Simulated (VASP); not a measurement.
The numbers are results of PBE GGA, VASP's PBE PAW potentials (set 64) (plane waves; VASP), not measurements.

Input for VASP

**KPOINTS**
```
Automatic mesh
0
Monkhorst-Pack
5 5 3
0 0 0
```

File POSCAR:
```
PbI2
1
    2.2800000000    -3.9490760000     0.0000000000
    2.2800000000     3.9490760000     0.0000000000
    0.0000000000     0.0000000000     6.9800000000
Pb I
1 2
Direct
  0.0000000000   0.0000000000   0.0000000000
  0.3333330000   0.6666670000   0.2680000000
  0.6666670000   0.3333330000   0.7320000000
```

INCAR:
```
# general
SYSTEM  = PbI2
PREC    = Accurate
ENCUT   = 400
LREAL   = .FALSE.
LASPH   = .TRUE.

# electronic loop
EDIFF   = 1E-6
NELM    = 100
ALGO    = Normal
LMAXMIX = 4

# smearing
ISMEAR  = 0
SIGMA   = 0.05

# functional
GGA     = PE

# ions
ISIF    = 2

# output
LWAVE   = .FALSE.
LCHARG  = .FALSE.
```

POTCAR, in this order: Pb_d I (PBE.64 set). Program: vasp_std.

Q: Estimate the energy per atom (σ→0), pressure.

A: 
| Quantity | Value |
|---|---|
| energy per atom (σ→0) | -2.853 eV/atom |
| pressure | 1.47 GPa |

**OSZICAR**
```
...
DAV:   7    -0.855528588561E+01    0.36130E-02   -0.17954E-01   494   0.223E+00    0.108E+00
DAV:   8    -0.855768462034E+01   -0.23987E-02   -0.22837E-02   444   0.146E+00    0.234E-01
DAV:   9    -0.855778706705E+01   -0.10245E-03   -0.27267E-03   484   0.445E-01    0.945E-02
DAV:  10    -0.855791303935E+01   -0.12597E-03   -0.34587E-04   448   0.148E-01    0.284E-02
DAV:  11    -0.855793101564E+01   -0.17976E-04   -0.46188E-05   530   0.433E-02    0.116E-02
DAV:  12    -0.855793207578E+01   -0.10601E-05   -0.10298E-05   504   0.207E-02    0.356E-03
DAV:  13    -0.855793214043E+01   -0.64646E-07   -0.65366E-07   288   0.515E-03
   1 F= -.85579321E+01 E0= -.85579321E+01  d E =-.421245E-12
```

The compound is PbI2 in the 1T layered structure. The cell was not relaxed at this level. The run is one of a series of settings (KPOINTS 5×5×3 Monkhorst-Pack mesh against the base run), some of them coarse on purpose.
